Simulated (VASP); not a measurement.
These are PBE GGA, VASP's PBE PAW potentials (set 64) (plane waves; VASP 6.6.1) values and carry that method's errors.

VASP ran on this input.

POSCAR:
```
AuAl2
1
    0.0000000000     3.0279176444     2.9824988797
    3.0279176444     0.0000000000     2.9824988797
    3.0279176444     3.0279176444     0.0000000000
Al Au
2 1
Direct
  0.2500000000   0.2500000000   0.2500000000
  0.7500000000   0.7500000000   0.7500000000
  0.0000000000   0.0000000000   0.0000000000
```

INCAR:
```
! general
SYSTEM  = AuAl2
PREC    = Accurate
ENCUT   = 480
LREAL   = .FALSE.
LASPH   = .TRUE.

! electronic loop
EDIFF   = 1E-7
NELM    = 100
ALGO    = Normal
LMAXMIX = 6

! smearing
ISMEAR  = 1
SIGMA   = 0.1

! functional
GGA     = PE

! ions
ISIF    = 2

! output
LWAVE   = .FALSE.
LCHARG  = .FALSE.
```

### KPOINTS
```
K-points
0
gamma
  8 8 8
0 0 0
```

POTCAR, in this order: Al Au (PBE.64 set). Program: vasp_std.

Unless said otherwise, spin-orbit coupling is left out, though it shifts the bands of the heavy elements here.

Question: Predict the energy per atom (σ→0), pressure, band gap (on the k-mesh).

Answer: 
```json
{
 "energy per atom (σ→0)": "-4.008 eV/atom",
 "band gap (on the k-mesh)": "none (metal, semimetal or under 0.01 eV)",
 "pressure": "1.56 GPa"
}
```

**OSZICAR**
```
...
DAV:   7    -0.120519185917E+02    0.72061E-01   -0.29291E-01  1492   0.642E+00    0.185E+00
DAV:   8    -0.120242980213E+02    0.27621E-01   -0.26020E-02  1652   0.127E+00    0.408E-01
DAV:   9    -0.120231956564E+02    0.11024E-02   -0.36536E-03  1632   0.726E-01    0.187E-01
DAV:  10    -0.120233426601E+02   -0.14700E-03   -0.25191E-04  1500   0.131E-01    0.359E-02
DAV:  11    -0.120233372361E+02    0.54240E-05   -0.87044E-06  1736   0.268E-02    0.134E-02
DAV:  12    -0.120233389924E+02   -0.17563E-05   -0.43851E-06  1492   0.145E-02    0.319E-03
DAV:  13    -0.120233390531E+02   -0.60749E-07   -0.22387E-07  1348   0.520E-03
   1 F= -.12023339E+02 E0= -.12023062E+02  d E =-.829994E-03
```

The compound is AuAl2 in the fluorite structure. This cell was strained or had an atom moved on purpose. The electron count is odd and the run is not spin-polarised, which forces a metal.
